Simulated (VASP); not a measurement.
# B16CN16O in VASP: a series of runs

Runs on B16CN16O. Level: PBE+D3(BJ). Tasks: single point.

All numbers are computed with VASP 6.6.1; they aren't measurements. Logs are shortened: lines on timing, memory, paths and dates and some standing lists are left out, and cuts for length are marked.

### 1 The structure

The cell holds a slab with vacuum, 34 atoms: a = 10.040 Å, b = 10.040 Å, c = 13.000 Å, α = 90.00°, β = 90.00°, γ = 120.00°.

The cell was built by a generator and needn't be a form met in nature.

### 2 Single point, PBE+D3(BJ)

File INCAR:

```
  PREC = Accurate
  ENCUT = 520
  EDIFF = 1E-6
  ISMEAR = -1
  SIGMA = 0.05
  LREAL = Auto
  LASPH = True
  NELM = 60
  ALGO = Normal
  ISIF = 2
  LWAVE = False
  LCHARG = True
  GGA = PE
  IVDW = 12
  LELF = True
  LVHAR = True
  NBANDS = 92
```

File KPOINTS:

```
Automatic mesh
0
Gamma
  1 1 1
```

File POSCAR:

```
B16CN16O
1.0
   10.0400000000      0.0000000000      0.0000000000
   -5.0200000000      8.6948950000      0.0000000000
    0.0000000000      0.0000000000     13.0000000000
B N C O
16 16 1 1
Direct
    0.0023213749      0.0026341386      0.0730879802
   -0.0002933110      0.2508821905      0.0772249033
    0.0069811612      0.4978229930      0.1031020955
    0.0065783940      0.7594858226      0.0872423417
    0.2538072734      0.0048723167      0.0738173393
    0.2522549089      0.2524512729      0.0703324215
    0.2543718774      0.5000043754      0.0580223142
    0.2573892619      0.7549770374      0.0846124225
    0.5038333939      0.0035437240      0.0727940749
    0.5027270805      0.2526984105      0.0782411999
    0.5025182578      0.5030647787      0.0711357561
    0.5041744850      0.7548760328      0.0659891063
    0.7522329574      0.0025546059      0.0715856134
    0.7509863744      0.2521509766      0.0861570305
    0.7435275762      0.4998572104      0.1131173534
    0.7507790631      0.7508575080      0.0759623134
    0.1689731651      0.0864559014      0.0716719494
    0.1679650196      0.3362685203      0.0683562247
    0.1654998874      0.5858909433      0.0457364428
    0.1702353574      0.8383692256      0.0791145198
    0.4189663079      0.0861985830      0.0737199046
    0.4178731115      0.3360713642      0.0730176546
    0.4183361887      0.5866857475      0.0615230936
    0.4232732752      0.8385405183      0.0712036063
    0.6696846810      0.0862320255      0.0738089992
    0.6660903375      0.3334514713      0.0898879384
    0.6656611388      0.5859791307      0.0810090596
    0.6699445238      0.8359977010      0.0679439719
    0.9190620124      0.0851140644      0.0727914021
    0.9168974288      0.3313935747      0.0917882704
    0.9251480720      0.5900987195      0.1056943543
    0.9190256118      0.8356738766      0.0782070957
    0.1637609369      0.6056471627      0.1618982192
   -0.1605871246      0.5565314862      0.2055877475
```

Potentials or basis: VASP PAW PBE potentials, release 64 (B, N, C, O).

On the command line:

```sh
> cat potpaw_PBE.64/B/POTCAR potpaw_PBE.64/N/POTCAR potpaw_PBE.64/C/POTCAR potpaw_PBE.64/O/POTCAR > POTCAR
> mpirun -np 1 vasp_gam > vasp.out
```

OUTCAR:

```text
PREC = Accurate
   ENCUT = 520
   EDIFF = 1E-6
   ISMEAR = -1
   LREAL = Auto
   LASPH = True
   NELM = 60
   ISIF = 2
   GGA = PE
   IVDW = 12
 IVDW          = 12

 ion  position               nearest neighbor table
   1  0.002  0.003  0.073-  29 1.44  17 1.45  32 1.45
   2  1.000  0.251  0.077-  30 1.43  29 1.44  18 1.47
   3  0.007  0.498  0.103-  30 1.46  31 1.52  19 1.57  33 1.59
   4  0.007  0.759  0.087-  20 1.43  32 1.43  31 1.49
   5  0.254  0.005  0.074-  21 1.44  17 1.45  20 1.45
   6  0.252  0.252  0.070-  22 1.44  17 1.44  18 1.46
   7  0.254  0.500  0.058-  23 1.43  18 1.43  19 1.53
   8  0.257  0.755  0.085-  24 1.45  20 1.48  19 1.56  33 1.65
   9  0.504  0.004  0.073-  24 1.43  25 1.44  21 1.46
  10  0.503  0.253  0.078-  26 1.43  21 1.45  22 1.46
  11  0.503  0.503  0.071-  27 1.42  22 1.45  23 1.46
  12  0.504  0.755  0.066-  24 1.43  28 1.44  23 1.46
  13  0.752  0.003  0.072-  25 1.45  28 1.45  29 1.45
  14  0.751  0.252  0.086-  30 1.44  26 1.45  25 1.45
  15  0.744  0.500  0.113-  34 1.47  26 1.48  27 1.49  31 1.58
  16  0.751  0.751  0.076-  27 1.44  28 1.45  32 1.46
  17  0.169  0.086  0.072-   6 1.44   5 1.45   1 1.45
  18  0.168  0.336  0.068-   7 1.43   6 1.46   2 1.47
  19  0.165  0.586  0.046-  33 1.52   7 1.53   8 1.56   3 1.57
  20  0.170  0.838  0.079-   4 1.43   5 1.45   8 1.48
  21  0.419  0.086  0.074-   5 1.44  10 1.45   9 1.46
  22  0.418  0.336  0.073-   6 1.44  11 1.45  10 1.46
  23  0.418  0.587  0.062-   7 1.43  12 1.46  11 1.46
  24  0.423  0.839  0.071-  12 1.43   9 1.43   8 1.45
  25  0.670  0.086  0.074-   9 1.44  13 1.45  14 1.45
  26  0.666  0.333  0.090-  10 1.43  14 1.45  15 1.48
  27  0.666  0.586  0.081-  11 1.42  16 1.44  15 1.49
  28  0.670  0.836  0.068-  12 1.44  16 1.45  13 1.45
  29  0.919  0.085  0.073-   1 1.44   2 1.44  13 1.45
  30  0.917  0.331  0.092-   2 1.43  14 1.44   3 1.46
  31  0.925  0.590  0.106-   4 1.49  34 1.50   3 1.52  15 1.58
  32  0.919  0.836  0.078-   4 1.43   1 1.45  16 1.46
  33  0.164  0.606  0.162-  19 1.52   3 1.59   8 1.65
  34  0.839  0.557  0.206-  15 1.47  31 1.50

  LATTYP: Found a hexagonal cell.
 ALAT       =    10.0400000000
 C/A-ratio  =     1.2948207171

  Lattice vectors:

 A1 = (  10.0400000000,   0.0000000000,   0.0000000000)
 A2 = (  -5.0200000000,   8.6948950000,   0.0000000000)
 A3 = (   0.0000000000,   0.0000000000,  13.0000000000)

Analysis of symmetry for initial positions (statically):
=====================================================================
 Subroutine PRICEL returns:
 Original cell was already a primitive cell.

 Routine SETGRP: Setting up the symmetry group for a
 hexagonal supercell.

 Subroutine GETGRP returns: Found  1 space group operations
 (whereof  1 operations were pure point group operations)
 out of a pool of 24 trial point group operations.

The static configuration has the point symmetry C_1 .

Analysis of symmetry for dynamics (positions and initial velocities):
=====================================================================
 Subroutine PRICEL returns:
 Original cell was already a primitive cell.

 Routine SETGRP: Setting up the symmetry group for a
 hexagonal supercell.

 Subroutine GETGRP returns: Found  1 space group operations
 (whereof  1 operations were pure point group operations)
 out of a pool of 24 trial point group operations.

The dynamic configuration has the point symmetry C_1 .

 Subroutine INISYM returns: Found  1 space group operations
 (whereof  1 operations are pure point group operations),
 and found     1 'primitive' translations

----------------------------------------------------------------------------------------

                                     Primitive cell

  volume of cell :    1134.8577

  direct lattice vectors                    reciprocal lattice vectors
    10.040000000  0.000000000  0.000000000     0.099601594  0.057505007  0.000000000
    -5.020000000  8.694895000  0.000000000     0.000000000  0.115010014  0.000000000
     0.000000000  0.000000000 13.000000000     0.000000000  0.000000000  0.076923077

  length of vectors
    10.040000000 10.039999953 13.000000000     0.115010014  0.115010014  0.076923077

  position of ions in fractional coordinates (direct lattice)
     0.002321375  0.002634139  0.073087980
     0.999706689  0.250882191  0.077224903
     0.006981161  0.497822993  0.103102095
     0.006578394  0.759485823  0.087242342
     0.253807273  0.004872317  0.073817339
     0.252254909  0.252451273  0.070332421
[... 26 lines left out ...]
     0.163760937  0.605647163  0.161898219
     0.839412875  0.556531486  0.205587747

  ion indices of the primitive-cell ions
   primitive index   ion index
                 1           1
                 2           2
                 3           3
                 4           4
                 5           5
                 6           6
[... 26 lines left out ...]
                33          33
                34          34

----------------------------------------------------------------------------------------

 KPOINTS: Automatic mesh

Automatic generation of k-mesh.
 Grid dimensions read from file:
 generate k-points for:    1    1    1

 Generating k-lattice:

  Cartesian coordinates                     Fractional coordinates (reciprocal lattice)
     0.099601594  0.057505007  0.000000000     1.000000000  0.000000000  0.000000000
     0.000000000  0.115010014  0.000000000     0.000000000  1.000000000  0.000000000
     0.000000000  0.000000000  0.076923077     0.000000000  0.000000000  1.000000000

  Length of vectors
     0.115010014  0.115010014  0.076923077

  Shift w.r.t. Gamma in fractional coordinates (k-lattice)
     0.000000000  0.000000000  0.000000000

 Subroutine IBZKPT returns following result:
 ===========================================

 Found      1 irreducible k-points:

 Following reciprocal coordinates:
            Coordinates               Weight
  0.000000  0.000000  0.000000      1.000000
   k-points           NKPTS =      1   k-points in BZ     NKDIM =      1   number of bands    NBANDS=     92
   number of dos      NEDOS =    301   number of ions     NIONS =     34
   total plane-waves  NPLWV = 627200
   dimension x,y,z NGX =    80 NGY =   80 NGZ =   98
   dimension x,y,z NGXF=   160 NGYF=  160 NGZF=  196
   ions per type =              16  16   1   1
   NGX,Y,Z   is equivalent  to a cutoff of  13.25, 13.25, 12.53 a.u.
   NGXF,Y,Z  is equivalent  to a cutoff of  26.49, 26.49, 25.06 a.u.
 SYSTEM =  unknown system
   PREC   = accura    normal or accurate (medium, high low for compatibility)
   ISTART =      0    job   : 0-new  1-cont  2-samecut
   ICHARG =      2    charge: 1-file 2-atom 10-const
   ISPIN  =      1    spin polarized calculation?
   LNONCOLLINEAR =      F non collinear calculations
   LSORBIT =      F    spin-orbit coupling
   LASPH  =      T    aspherical Exc in radial PAW
   ENCUT  =  520.0 eV  38.22 Ry    6.18 a.u.  18.67 18.67 24.17*2*pi/ulx,y,z
   NELM   =     60;   NELMIN=  2; NELMDL= -5     # of ELM steps
   EDIFF  = 0.1E-05   stopping-criterion for ELM
   LREAL  =      T    real-space projection
   EDIFFG = 0.1E-04   stopping-criterion for IOM
   NSW    =      0    number of steps for IOM
   IBRION =     -1    ionic relax: 0-MD 1-quasi-New 2-CG
   NFREE  =      0    steps in history (QN), initial steepest desc. (CG)
   ISIF   =      2    stress and relaxation
   ISYM   =      2    0-nonsym 1-usesym 2-fastsym
   POTIM  = 0.5000    time-step for ionic-motion
   TEBEG  =    0.0;   TEEND  =   0.0 temperature during run
   PSTRESS=    0.0 pullay stress
   NELECT =     138.0000    total number of electrons
   NUPDOWN=      -1.0000    fix difference up-down
   EMIN   =  10.00;   EMAX   =-10.00  energy-range for DOS
   EFERMI =   0.00;   METHOD = LEGACY
   ISMEAR =    -1;   SIGMA  =   0.05  broadening in eV -4-tet -1-fermi 0-gaus
   EFERMI_NEDOS =   21; number of points for ismear=-14 and -15
   IALGO  =     38    algorithm
   IMIX   =      4    mixing-type and parameters
     AMIX     =   0.40;   BMIX     =  1.00
     AMIX_MAG =   1.60;   BMIX_MAG =  1.00
  volume/ion in A,a.u.               =      33.38       225.25
  Fermi-wavevector in a.u.,A,eV,Ry     =   0.811062  1.532685  8.950206  0.657822
  Thomas-Fermi vector in A             =   1.920352
   LORBIT       =      0    0 simple, 1 ext, 2 COOP (PROOUT), +10 PAW based schemes
   GGA     = PE    functional components
   LHFCALC =     F    Hartree Fock is set to
   AEXX    =    0.0000 exact exchange contribution
   IVDW    =    12    specifies the selected vdW correction
   LEPSILON=     F    determine dielectric tensor
   LRPA    =     F    only Hartree local field effects (RPA)
 non-spin polarized calculation
  energy-cutoff  :      520.00
  volume of cell :     1134.86
 maximum number of plane-waves:     15280
 NGX is ok and might be reduce to    80
   NGX = 37   NGY = 37   NGZ = 49

 number of electron     138.0000004 magnetization

 Free energy of the ion-electron system (eV)
  ---------------------------------------------------
  ext. energy  EPLUGINS =         0.00000000
  ---------------------------------------------------
  free energy    TOTEN  =      -287.79614054 eV

  energy without entropy =     -287.79284502  energy(sigma->0) =     -287.79449278

 E-fermi :  -2.9989     XC(G=0):  -3.3954

 val. band max:       -3.3017907916   @ k =   0.0000   0.0000   0.0000
 cond. band min:      -2.6960206670   @ k =   0.0000   0.0000   0.0000
 fundamental gap:      0.6057701246
 Fermi energy:        -2.9989057277

 k-point     1 :       0.0000    0.0000    0.0000
  band No.  band energies     occupation
      1     -24.7712      2.00000
      2     -23.0728      2.00000
      3     -21.2726      2.00000
      4     -20.5602      2.00000
      5     -20.4679      2.00000
      6     -20.3821      2.00000
[... 73 lines left out ...]
     80       2.2870      0.00000
     81       2.8340      0.00000
 [bands above 81 left out]

------------------------ aborting loop because EDIFF is reached ----------------------------------------

 Edisp (eV)   -2.69285

 E8    (eV) :    -0.8570

  FORCE on cell =-STRESS in cart. coord.  units (eV):
  Direction    XX          YY          ZZ          XY          YZ          ZX
  --------------------------------------------------------------------------------------
  -------------------------------------------------------------------------------------
  Total       3.36887     4.85724     0.03734     2.44457     0.02888    -0.05206
  in kB       4.75612     6.85739     0.05272     3.45121     0.04078    -0.07349
  external pressure =        3.89 kB  Pullay stress =        0.00 kB

 VOLUME and BASIS-vectors are now :
 -----------------------------------------------------------------------------
  energy-cutoff  :      520.00
  volume of cell :     1134.86
      direct lattice vectors                 reciprocal lattice vectors
    10.040000000  0.000000000  0.000000000     0.099601594  0.057505007  0.000000000
    -5.020000000  8.694895000  0.000000000     0.000000000  0.115010014  0.000000000
     0.000000000  0.000000000 13.000000000     0.000000000  0.000000000  0.076923077

 POSITION                                       TOTAL-FORCE (eV/Angst)
 -----------------------------------------------------------------------------------
      0.01008      0.02290      0.95014         0.004320     -0.002744     -0.006308
      8.77763      2.18139      1.00392         0.030433      0.000556     -0.001507
     -2.42898      4.32852      1.34033        -0.040891     -0.020584      0.006607
     -3.74657      6.60365      1.13415        -0.008665     -0.007042     -0.004500
      2.52377      0.04236      0.95963         0.000067      0.009720      0.000198
      1.26533      2.19504      0.91432         0.000518      0.013686      0.002244
[... 26 lines left out ...]
     -1.39619      5.26604      2.10468        -0.009389      0.013284      0.101429
      5.63392      4.83898      2.67264        -0.009726      0.012666      0.240508
 -----------------------------------------------------------------------------------
    total drift:                               -0.005223     -0.007608      0.000062

  FREE ENERGIE OF THE ION-ELECTRON SYSTEM (eV)
  ---------------------------------------------------
  free  energy   TOTEN  =      -290.4889914613 eV

  energy  without entropy=     -290.4856959405  energy(sigma->0) =     -290.48734370
```

Run time: 8.8 min. Hardware: 1 thread of AMD EPYC 7R13 (Zen 3), shared host; peak memory 1.1 GiB.

Results:

```yaml
Free_energy: -290.4890 eV
Largest_force: 0.241 eV/Å
Band_gap_on_the_k_mesh: 0.61 eV, direct
Dispersion_energy_per_atom: -0.079 eV
```

Forces on the atoms (eV/Å):
```
B    0.004 -0.003 -0.006
B    0.030  0.001 -0.002
B   -0.041 -0.021  0.007
B   -0.009 -0.007 -0.004
B    0.000  0.010  0.000
B    0.001  0.014  0.002
B    0.024  0.003 -0.015
B    0.015  0.017 -0.016
B   -0.007 -0.012 -0.011
B   -0.020  0.015  0.005
B   -0.002 -0.003 -0.012
B   -0.015 -0.009 -0.001
B   -0.003 -0.005  0.000
B   -0.010 -0.003  0.008
B   -0.080 -0.045 -0.105
B    0.006 -0.025  0.006
N   -0.011 -0.014 -0.002
N   -0.007 -0.019  0.003
N    0.011 -0.004 -0.078
N    0.012 -0.008  0.006
N    0.003  0.000  0.000
N    0.002 -0.016  0.001
N   -0.005  0.006  0.002
N   -0.008  0.005  0.003
N    0.011  0.012 -0.001
N    0.011 -0.005 -0.004
N    0.006  0.012  0.002
N    0.003  0.012  0.002
N   -0.009  0.002 -0.002
N    0.008  0.014 -0.004
N    0.082  0.037 -0.128
N    0.018  0.013  0.000
C   -0.009  0.013  0.101
O   -0.010  0.013  0.241
```

Levels at points of the mesh, in eV from the valence-band top:
| k point | band 67 | band 68 | band 69 | band 70 | band 71 | band 72 |
| --- | --- | --- | --- | --- | --- | --- |
| (0.00, 0.00, 0.00) | -1.04 | -0.82 | 0.00 | 0.61 | 3.62 | 4.25 |

### 3 Single point, PBE+D3(BJ)

File INCAR:

```
SYSTEM = B16CN16O
  ALGO = Normal
  EDIFF = 1E-6
  ENCUT = 520
  GGA = PE
  ISIF = 2
  ISMEAR = -1
  IVDW = 12
  LASPH = .TRUE.
  LCHARG = .FALSE.
  LREAL = Auto
  LWAVE = .FALSE.
  NBANDS = 92
  NELM = 60
  PREC = Accurate
  SIGMA = 0.05
```

File KPOINTS:

```
k-points
0
G
  1 1 1
  0 0 0
```

File POSCAR:

```
B16CN16O
1.0
   10.0400000000      0.0000000000      0.0000000000
   -5.0200000000      8.6948950000      0.0000000000
    0.0000000000      0.0000000000     13.0000000000
B N C O
16 16 1 1
Direct
    0.0000000000      0.0000000000      0.0769230800
    0.0000000000      0.2500000000      0.0769230800
    0.0000000000      0.5000000000      0.0769230800
    0.0000000000      0.7500000000      0.0769230800
    0.2500000000      0.0000000000      0.0769230800
    0.2500000000      0.2500000000      0.0769230800
    0.2500000000      0.5000000000      0.0769230800
    0.2500000000      0.7500000000      0.0769230800
    0.5000000000      0.0000000000      0.0769230800
    0.5000000000      0.2500000000      0.0769230800
    0.5000000000      0.5000000000      0.0769230800
    0.5000000000      0.7500000000      0.0769230800
    0.7500000000      0.0000000000      0.0769230800
    0.7500000000      0.2500000000      0.0769230800
    0.7500000000      0.5000000000      0.0769230800
    0.7500000000      0.7500000000      0.0769230800
    0.1666666700      0.0833333300      0.0769230800
    0.1666666700      0.3333333400      0.0769230800
    0.1666666700      0.5833333400      0.0769230800
    0.1666666700      0.8333333400      0.0769230800
    0.4166666700      0.0833333300      0.0769230800
    0.4166666700      0.3333333400      0.0769230800
    0.4166666700      0.5833333400      0.0769230800
    0.4166666700      0.8333333400      0.0769230800
    0.6666666700      0.0833333300      0.0769230800
    0.6666666700      0.3333333400      0.0769230800
    0.6666666700      0.5833333400      0.0769230800
    0.6666666700      0.8333333400      0.0769230800
    0.9166666700      0.0833333300      0.0769230800
    0.9166666700      0.3333333400      0.0769230800
    0.9166666700      0.5833333400      0.0769230800
    0.9166666700      0.8333333400      0.0769230800
    0.1944444500      0.7222222300      0.1961538500
   -0.1111111100      0.5277777800      0.1776923100
```

Potentials or basis: VASP PAW PBE potentials, release 64 (B, N, C, O).

On the command line:

```sh
> cat potpaw_PBE.64/B/POTCAR potpaw_PBE.64/N/POTCAR potpaw_PBE.64/C/POTCAR potpaw_PBE.64/O/POTCAR > POTCAR
> mpirun -np 1 vasp_gam > vasp.out
```

It took 9.3 min on 1 thread of AMD EPYC 7R13 (Zen 3), shared host; peak memory 1.1 GiB.

Results (log left out):

```
Free energy                : -287.7079 eV
Largest force              : 4.309 eV/Å
Band gap on the k mesh     : 0.92 eV, direct
Dispersion energy per atom : -0.080 eV
```

Forces on the atoms (eV/Å):
```
B   -0.258  0.257  0.035
B   -0.542  0.098 -0.076
B    0.950 -1.829  0.672
B   -0.634  2.537  0.198
B    0.252  1.428  0.279
B    0.194  0.283 -0.020
B    1.136 -0.523  0.327
B    2.158  1.346  2.729
B    0.504 -0.840 -0.113
B    0.429  0.297 -0.074
B    0.090 -0.060  0.048
B   -0.594  0.856 -0.129
B   -0.246 -0.020  0.010
B   -0.036 -0.135 -0.033
B   -1.749 -1.469  0.716
B   -0.484 -0.027  0.028
N    0.205 -0.385 -0.058
N    0.074  0.309 -0.059
N   -1.353 -0.924 -0.313
N   -1.798 -1.077 -0.647
N   -0.635 -0.253  0.048
N   -0.268 -0.082  0.004
N   -0.302 -0.415  0.014
N    2.085  1.123 -1.734
N    0.092  0.135  0.048
N   -0.394 -0.765 -0.917
N    0.146  0.191 -0.080
N    0.332 -0.109  0.034
N    0.319 -0.088  0.024
N    0.482 -0.656 -0.919
N    0.224  1.059 -3.902
N    0.541 -0.471 -0.005
C   -0.525 -0.205 -0.408
O   -0.397  0.412  4.271
```

Levels at points of the mesh, in eV from the valence-band top:
```
           k point  band 65  band 66  band 67  band 68  band 69  band 70  band 71  band 72  band 73  band 74
(0.00, 0.00, 0.00)    -2.54    -2.44    -1.48    -1.39     0.00     0.92     1.45     2.72     3.32     3.46
```
